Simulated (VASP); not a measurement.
# A VASP study of YSi2Ni2 (PBEsol): structure first, properties next

Wanted: the relaxed cell of YSi2Ni2 and its properties. The steps: magnetic order: ferromagnetic, magnetic order: antiferromagnetic within the cell, magnetic order: antiferromagnetic, q = (0, 0, 1/2), magnetic order: antiferromagnetic, q = (1/2, 1/2, 1/2), magnetic order: antiferromagnetic, q = (1/2, 0, 0), the orders side by side, relaxing cell and atoms (PBEsol), second relaxation, density, ELF and potential (PBEsol), bands along the symmetry lines (PBEsol), density of states (PBEsol), field gradients at the nuclei (PBEsol), optical spectrum (PBEsol) and total energy, forces and stress (PBEsol), changed input. The start is a cell from a database of measured crystal structures.

Method: PBEsol, spin-polarised from a ferromagnetic start; plane waves and PAW (Y_sv, Si, Ni), in the first sound run; inputs show where later runs differ, in VASP 6.6.1.

## Step 1: Starting point

The structure is tetragonal, space group I4/mmm (No. 139). The conventional cell has a = 3.959 Å, b = 3.959 Å, c = 9.550 Å, α = 90.00°, β = 90.00°, γ = 90.00°. Nearest to Y lie 10 Si at 3.06 to 3.53 Å and 8 Ni at 3.10 Å. Nearest to Si lie 4 Ni at 2.29 Å and 1 Si at 2.48 Å and 5 Y at 3.06 to 3.53 Å. Ni has 4 Si at 2.29 Å and 4 Ni at 2.80 Å and 4 Y at 3.10 Å nearest. Farther neighbours are not listed.

Structure file:

```cif
data_structure
_symmetry_space_group_name_H-M 'I4/mmm'
_symmetry_Int_Tables_number 139
_cell_length_a 3.9590
_cell_length_b 3.9590
_cell_length_c 9.5500
_cell_angle_alpha 90.000
_cell_angle_beta 90.000
_cell_angle_gamma 90.000
_cell_volume 149.68
loop_
_atom_site_label
_atom_site_type_symbol
_atom_site_symmetry_multiplicity
_atom_site_Wyckoff_symbol
_atom_site_fract_x
_atom_site_fract_y
_atom_site_fract_z
_atom_site_occupancy
Y1 Y 2 a 0.00000 0.00000 0.00000 1
Si1 Si 4 e 0.50000 0.50000 0.87000 1
Ni1 Ni 4 d 0.50000 0.00000 0.75000 1
```

## Step 2: Magnetic order: ferromagnetic

The properties of a magnet depend on its order, so a few collinear patterns are compared first on the cell as listed, beginning with all moments parallel. PBEsol restores the gradient expansion of exchange and is tuned for the cells of solids.

INCAR reads:

```
SYSTEM = YSi2Ni2
PREC = Accurate
ENCUT = 400
EDIFF = 1E-06
NELM = 100
ISMEAR = 1
SIGMA = 0.2
LREAL = .FALSE.
ALGO = Normal
GGA = PS
NBANDS = 30
ISPIN = 2
MAGMOM = 0 0 0 1 1
LASPH = .TRUE.
LMAXMIX = 4
LORBIT = 11
LWAVE = .FALSE.
LCHARG = .FALSE.
KPAR = 8
ISIF = 2
```

POSCAR reads:

```
YSi2Ni2
1.0
   -3.9590000000      0.0000000000      0.0000000000
    0.0000000000      3.9590000000      0.0000000000
    1.9795000000     -1.9795000000     -4.7750000000
Y Si Ni
1 2 2
Direct
    0.0000000000      0.0000000000      0.0000000000
    0.6300000000      0.6300000000      0.2600000000
    0.3700000000      0.3700000000      0.7400000000
    0.7500000000      0.2500000000      0.5000000000
    0.2500000000      0.7500000000      0.5000000000
```

KPOINTS reads:

```
Automatic mesh
0
Gamma
6 6 6
0 0 0
```

PAW data sets: Y_sv, Si and Ni (PBE family, release 64).

Started as:

```console
$ mpirun -np 8 vasp_std
```

Log:

```text
[banner, memory and clock lines left out]
running    8 mpi-ranks, on    1 nodes
 distrk:  each k-point on    1 cores,    8 groups
 distr:  one band on    1 cores,    1 groups

 POSCAR found type information on POSCAR Y SiNi
 POSCAR found :  3 types and       5 ions
|                                                                             |
|           W    W    AA    RRRRR   N    N  II  N    N   GGGG   !!!           |
|           W    W   A  A   R    R  NN   N  II  NN   N  G    G  !!!           |
|           W    W  A    A  R    R  N N  N  II  N N  N  G       !!!           |
|           W WW W  AAAAAA  RRRRR   N  N N  II  N  N N  G  GGG   !            |
|           WW  WW  A    A  R   R   N   NN  II  N   NN  G    G                |
|           W    W  A    A  R    R  N    N  II  N    N   GGGG   !!!           |
|                                                                             |
|     For optimal performance we recommend to set                             |
|       NCORE = 2 up to number-of-cores-per-socket                            |
|     NCORE specifies how many cores store one orbital (NPAR=cpu/NCORE).      |
|     This setting can greatly improve the performance of VASP for DFT.       |
|     The default, NCORE=1 might be grossly inefficient on modern             |
|     multi-core architectures or massively parallel machines. Do your        |
|     Unfortunately you need to use the default for GW and RPA                |
|     calculations (for HF NCORE is supported but not extensively tested      |
|     yet).                                                                   |
|                                                                             |

|                                                                             |
|               ----> ADVICE to this user running VASP <----                  |
|                                                                             |
|     You enforced a specific xc type in the INCAR file but a different       |
|     [... a line on the potential file left out ...]
|     I HOPE YOU KNOW WHAT YOU ARE DOING!                                     |
|                                                                             |

 LDA part: xc-table for (Slater+PW92), standard interpolation
 POSCAR, INCAR and KPOINTS ok, starting setup
 FFT: planning ... GRIDC
 FFT: planning ... GRID_SOFT
 FFT: planning ... GRID
 WAVECAR not read
 entering main loop
       N       E                     dE             d eps       ncg     rms          rms(c)
DAV:   1     0.206655830378E+03    0.20666E+03   -0.14599E+04  3600   0.117E+03
DAV:   2    -0.252273316966E+02   -0.23188E+03   -0.22155E+03  3726   0.292E+02
DAV:   3    -0.391685107569E+02   -0.13941E+02   -0.13534E+02  4380   0.769E+01
DAV:   4    -0.397419728570E+02   -0.57346E+00   -0.57011E+00  5408   0.135E+01
DAV:   5    -0.397527204495E+02   -0.10748E-01   -0.10742E-01  4516   0.167E+00    0.398E+01
DAV:   6    -0.491063367701E+02   -0.93536E+01   -0.88622E+01  4284   0.142E+02    0.369E+01
DAV:   7    -0.351357489468E+02    0.13971E+02   -0.34823E+01  4604   0.918E+01    0.156E+01
DAV:   8    -0.358987379077E+02   -0.76299E+00   -0.69575E+00  5696   0.269E+01    0.156E+01
DAV:   9    -0.351381775094E+02    0.76056E+00   -0.32010E+00  4726   0.245E+01    0.525E+00
DAV:  10    -0.352139135996E+02   -0.75736E-01   -0.18555E-01  4980   0.446E+00    0.281E+00
DAV:  11    -0.352027498174E+02    0.11164E-01   -0.43392E-02  4830   0.263E+00    0.126E+00
DAV:  12    -0.352031352578E+02   -0.38544E-03   -0.56199E-03  4748   0.506E-01    0.685E-01
DAV:  13    -0.352012319068E+02    0.19034E-02   -0.21638E-03  5360   0.565E-01    0.273E-01
DAV:  14    -0.352011246581E+02    0.10725E-03   -0.57403E-04  5582   0.236E-01    0.131E-01
DAV:  15    -0.352010304288E+02    0.94229E-04   -0.17745E-04  5216   0.172E-01    0.435E-02
DAV:  16    -0.352010295799E+02    0.84897E-06   -0.29819E-05  4744   0.298E-02    0.301E-02
DAV:  17    -0.352010270178E+02    0.25620E-05   -0.86755E-06  4290   0.403E-02    0.867E-03
DAV:  18    -0.352010272098E+02   -0.19196E-06   -0.99808E-07  2386   0.735E-03
   1 F= -.35201027E+02 E0= -.35202182E+02  d E =0.346288E-02  mag=     0.0002
```

Elapsed: 38 s, on 8 MPI ranks of Intel Xeon Platinum 8259CL at 2.50GHz (Skylake/Cascade Lake), shared host; peak memory 2.1 GiB; 5 min of CPU time.

Lines that name or quote the potential files are left out of all logs, and their timing lines are given in words.

OUTCAR, selected parts (step 2):

```text
ion  position               nearest neighbor table
   1  0.000  0.000  0.000-   2 3.06   3 3.06   2 3.06   2 3.06   3 3.06   3 3.06   2 3.06   3 3.06
                             5 3.10   4 3.10   5 3.10   4 3.10   4 3.10   5 3.10   5 3.10   4 3.10
   2  0.630  0.630  0.260-   5 2.29   4 2.29   4 2.29   5 2.29   3 2.48   1 3.06   1 3.06   1 3.06
                             1 3.06   1 3.53
   3  0.370  0.370  0.740-   5 2.29   4 2.29   4 2.29   5 2.29   2 2.48   1 3.06   1 3.06   1 3.06
                             1 3.06   1 3.53
   4  0.750  0.250  0.500-   3 2.29   2 2.29   3 2.29   2 2.29   5 2.80   5 2.80   5 2.80   5 2.80
                             1 3.10   1 3.10   1 3.10   1 3.10
   5  0.250  0.750  0.500-   3 2.29   2 2.29   3 2.29   2 2.29   4 2.80   4 2.80   4 2.80   4 2.80
                             1 3.10   1 3.10   1 3.10   1 3.10

  LATTYP: Found a body centered tetragonal cell.
 ALAT       =     3.9590000000
 C/A-ratio  =     2.4122253094

 Subroutine GETGRP returns: Found 16 space group operations
 (whereof 16 operations were pure point group operations)

The static configuration has the point symmetry D_4h.

 Found     30 irreducible k-points:

   k-points           NKPTS =     30   k-points in BZ     NKDIM =     30   number of bands    NBANDS=     30

   dimension x,y,z NGX =    28 NGY =   28 NGZ =   36
   dimension x,y,z NGXF=    56 NGYF=   56 NGZF=   72

   ENCUT  =  400.0 eV  29.40 Ry    5.42 a.u.   6.46  6.46  9.03*2*pi/ulx,y,z

   NELECT =      39.0000    total number of electrons

 k-points in reciprocal lattice and weights: Automatic mesh
   0.00000000  0.00000000  0.00000000       0.005
   0.16666667  0.00000000  0.00000000       0.037
   0.33333333  0.00000000  0.00000000       0.037
   0.50000000  0.00000000 -0.00000000       0.019
   0.16666667  0.16666667  0.00000000       0.037
   0.33333333  0.16666667 -0.00000000       0.074
   0.50000000  0.16666667 -0.00000000       0.074
  -0.33333333  0.16666667  0.00000000       0.074
  -0.16666667  0.16666667  0.00000000       0.019
[...]
0.16666667  0.16666667  0.33333333       0.019
   0.00000000  0.00000000  0.50000000       0.005

 average (electrostatic) potential at core
       1 -32.1713       2 -80.9740       3 -80.9740       4 -83.5113       5 -83.5113

 E-fermi :   7.7047

 spin component 1
 k-point     1 :       0.0000    0.0000    0.0000
  band No.  band energies     occupation
    ...
     16       6.2255      1.00000
     17       6.4113      1.00000
     18       6.4113      1.00000
     19       6.8510      1.00000
     20       7.2330      1.00213
     21       9.6489     -0.00000
     22       9.6489     -0.00000
     23      10.7576     -0.00000
     24      11.1863     -0.00000
     25      12.2714      0.00000
    ...

 k-point     2 :       0.1667    0.0000    0.0000
  band No.  band energies     occupation
    ...
     16       6.1300      1.00000
     17       6.1424      1.00000
     18       6.3399      1.00000
     19       7.1743      1.00057
     20       7.3360      1.01282
     21       8.8438     -0.00000
     22       9.5815     -0.00000
     23      11.3857     -0.00000
     24      12.0053      0.00000
     25      12.3080      0.00000
    ...

 k-point     3 :       0.3333    0.0000    0.0000
  band No.  band energies     occupation
    ...
     15       5.7829      1.00000
     16       5.8170      1.00000
     17       5.9916      1.00000
     18       6.3992      1.00000
     19       7.6708      0.64137
     20       7.7116      0.47067
     21       8.8549     -0.00000
     22      10.2960     -0.00000
     23      10.5445     -0.00000
     24      11.8124      0.00000
    ...

 k-point     4 :       0.5000    0.0000   -0.0000
  band No.  band energies     occupation
    ...
     15       5.5425      1.00000
     16       5.5763      1.00000
     17       5.9590      1.00000
     18       6.3193      1.00000
     19       7.5374      0.99876
     20       9.0167     -0.00000
     21       9.2642     -0.00000
     22      10.1390     -0.00000
     23      10.2536     -0.00000
     24      11.4335     -0.00000
    ...

 k-point     5 :       0.1667    0.1667    0.0000
  band No.  band energies     occupation
    ...
     16       6.0309      1.00000
     17       6.0448      1.00000
     18       6.6969      1.00000
     19       7.1161      1.00013
     20       7.4457      1.03476
     21       8.3587     -0.00002
     22      10.5963     -0.00000
     23      11.2719     -0.00000
     24      11.5587     -0.00000
     25      12.1280      0.00000
    ...

 k-point     6 :       0.3333    0.1667   -0.0000
  band No.  band energies     occupation
    ...
     15       5.7296      1.00000
     16       5.8238      1.00000
     17       5.9758      1.00000
     18       6.6253      1.00000
     19       7.2750      1.00481
     20       7.9381     -0.03490
     21       8.4674     -0.00000
     22      10.3119     -0.00000
     23      11.0856     -0.00000
     24      11.2952     -0.00000
    ...

  Total       -1.5022047     -1.5022047     -2.3108072      0.0000000      0.0000000     -0.0000000
  in kB      -32.1584659    -32.1584659    -49.4686332      0.0000000      0.0000000     -0.0000000
  external PRESSURE =     -37.9285217 kB  Pullay stress =       0.0000000 kB

  energy-cutoff  :      400.00
  volume of cell :       74.84
      direct lattice vectors                 reciprocal lattice vectors
    -3.959000000  0.000000000  0.000000000    -0.252589038  0.000000000 -0.104712042
     0.000000000  3.959000000  0.000000000     0.000000000  0.252589038 -0.104712042
     1.979500000 -1.979500000 -4.775000000     0.000000000  0.000000000 -0.209424084

 POSITION                                       TOTAL-FORCE (eV/Angst)
 -----------------------------------------------------------------------------------
      0.00000      0.00000      0.00000        -0.000000      0.000000      0.000000
     -1.97950      1.97950     -1.24150        -0.000000      0.000000      0.237966
      0.00000     -0.00000     -3.53350        -0.000000      0.000000     -0.237966
     -1.97950      0.00000     -2.38750         0.000000     -0.000000      0.000000
      0.00000      1.97950     -2.38750        -0.000000      0.000000      0.000000
 -----------------------------------------------------------------------------------
    total drift:                               -0.000000      0.000000     -0.000000

  FREE ENERGIE OF THE ION-ELECTRON SYSTEM (eV)
  ---------------------------------------------------
  free  energy   TOTEN  =       -35.2010272098 eV

  energy  without entropy=      -35.2044900923  energy(sigma->0) =      -35.20218150

 total charge
# of ion       s       p       d       f       tot
--------------------------------------------------
    1        2.169   6.379   1.027   0.041   9.616
    2        0.752   0.917   0.000   0.000   1.669
    3        0.752   0.917   0.000   0.000   1.669
    4        0.501   0.577   8.435   0.000   9.512
    5        0.501   0.577   8.435   0.000   9.512
--------------------------------------------------
tot          4.674   9.366  17.897   0.041  31.978

 magnetization (x)
# of ion       s       p       d       f       tot
--------------------------------------------------
    1       -0.000   0.000   0.000   0.000   0.000
    2        0.000   0.000   0.000   0.000   0.000
    3        0.000   0.000   0.000   0.000   0.000
    4        0.000   0.000   0.000   0.000   0.000
    5        0.000   0.000   0.000   0.000   0.000
--------------------------------------------------
tot          0.000   0.000   0.000   0.000   0.000

[... 6 further parts left out ...]
```

The k-mesh is coarse for a metal. The PAW data sets were made with PBE, which is usual practice but a small mismatch for other functionals. At this level the cell is under a tension of 3.8 GPa, so at these settings it is away from equilibrium.

This step gave:

```yaml
scf_cycles: 18
electrons: 39
bands: 30
irreducible_k_points: 30
symmetry_operations: 16
free_energy_toten: -35.20 eV
energy_at_zero_smearing: -35.20 eV
fermi_energy: 7.705 eV
pressure: -3.793 GPa
metallic: yes
```

The spin moment in the PAW sphere vanishes on all atoms.

Force by atom:

```tsv
atom	x (eV/Å)	y (eV/Å)	z (eV/Å)	size
Y1	0.000	0.000	0.000	0.000
Si2	0.000	0.000	0.238	0.238
Si3	0.000	0.000	-0.238	0.238
Ni4	0.000	0.000	0.000	0.000
Ni5	0.000	0.000	0.000	0.000
```

The moments fall under 0.1 μB, and the mesh shows no gap.

(Part 1 of 8 ends here.)

[Lines on the potential files, build, host, timing and source positions are cut from VASP's logs without a mark.]

[Logs are printed without paths, hosts, clocks, repeated set-up lines and the standing remarks that a program may print on its own settings, such as how far it seeks lower states.]

[Hosts, paths, dates, database ids (printed as entryN), source tags and the programs' standing remarks are cut or masked in the printed files.]

[A measured line is paired with the nearest computed mode of its activity, which favours agreement.]

[In band tables of VASP the shares of atoms and orbitals are scaled to a sum of 1 inside the atoms' spheres.]
